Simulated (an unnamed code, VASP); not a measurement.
Given: the input of a run of the unnamed code on AlCl.

The input input.yaml:

```yaml
crystal:
  lattice:
    - [0.0, 2.84863476, 2.84863476]
    - [2.84863476, 0.0, 2.84863476]
    - [2.84863476, 2.84863476, 0.0]
  atoms:
    - { symbol: Al, position: [0.5, 0.5, 0.5] }
    - { symbol: Cl, position: [0.0, 0.0, 0.0] }
hamiltonian:
  xc: { exchange: pbe, correlation: pbe, exx: { coeff: 0.4, omega: 0.2 } }
  pseudopotentials: { kind: paw }
kpoints:
  mp_grid: { grid: [4, 4, 4] }
scf:
  occupations: { method: fermi_dirac, width: 0.05 }
output:
  forces: true
  stress: true
  eigenvalues: true
```

Potentials or basis: unnamed-code PAW.

The run is started by

```sh
$ dft run input.yaml --threads 2 --pin off --max-ram 5632MiB --backend cpu --events-out ev --progress --plain --runs-dir out
```

Translate it to VASP 6.6.1. Potentials there: VASP PAW PBE potentials, release 64 (Al, Cl).

As run (the cutoff follows the program's own potentials):

POSCAR

```
AlCl
1.0
    0.0000000000      2.8486347600      2.8486347600
    2.8486347600      0.0000000000      2.8486347600
    2.8486347600      2.8486347600      0.0000000000
Al Cl
1 1
Direct
    0.5000000000      0.5000000000      0.5000000000
    0.0000000000      0.0000000000      0.0000000000
```

INCAR.step1

```
SYSTEM = AlCl
ALGO = Normal ; EDIFF = 1E-5
ENCUT = 520 ; GGA = PE
ISIF = 2 ; ISMEAR = -1
LASPH = .True. ; LCHARG = .False.
LREAL = .False. ; LWAVE = .True.
NBANDS = 12 ; NELM = 100
PREC = Accurate ; SIGMA = 0.05
```

Contents of INCAR.step2:

```
SYSTEM = AlCl
AEXX = 0.4 ; ALGO = Normal
EDIFF = 1E-6 ; ENCUT = 520
GGA = PE ; HFSCREEN = 0.2
ISIF = 2 ; ISMEAR = -1
ISTART = 1 ; LASPH = .True.
LCHARG = .False. ; LHFCALC = .True.
LREAL = .False. ; LWAVE = .False.
NBANDS = 12 ; NELM = 100
PREC = Accurate ; PRECFOCK = Fast
SIGMA = 0.05
```

KPOINTS

```
k-points
0
Gamma
  4 4 4
  0 0 0
```

Potentials or basis: VASP PAW PBE potentials, release 64 (Al, Cl).

Command:

```bash
$ cat potpaw_PBE.64/Al/POTCAR potpaw_PBE.64/Cl/POTCAR > POTCAR
$ cp INCAR.step1 INCAR
$ mpirun -np 1 vasp_std > vasp.out
$ cp INCAR.step2 INCAR
$ mpirun -np 1 vasp_std > vasp.out
```

Both were run:

|  | VASP | unnamed code | unnamed code less VASP |
| --- | --- | --- | --- |
| gap on the k mesh at the Fermi level (eV) | 0.37 | 0.29 | -0.071 |
| least direct gap on the mesh (eV) | 0.37 | 0.29 | -0.071 |
| pressure (GPa) | 7.5 | 7.6 | +0.04 |

Caveats: the k mesh is coarse (spacing up to 0.48 Å⁻¹), so the values aren't converged, least of all with exact exchange; the PAW data sets were made with another functional, which shifts forces and pressure a little (VASP); the PAW data sets come from PBE, with cores solved anew for the run's functional, which leaves a small shift of forces and pressure (unnamed code); the thresholds are loose for stress (unnamed code). A k mesh can miss the band edges.

How long it took:

- unnamed code: 11 s of wall time on 1 NVIDIA H100 GPU, with 2 threads of an AMD EPYC 7R13 (Zen 3).

Each run was timed once on a shared host, so it is rough. A run may also have computed things that aren't shown. The unnamed code was a development build.
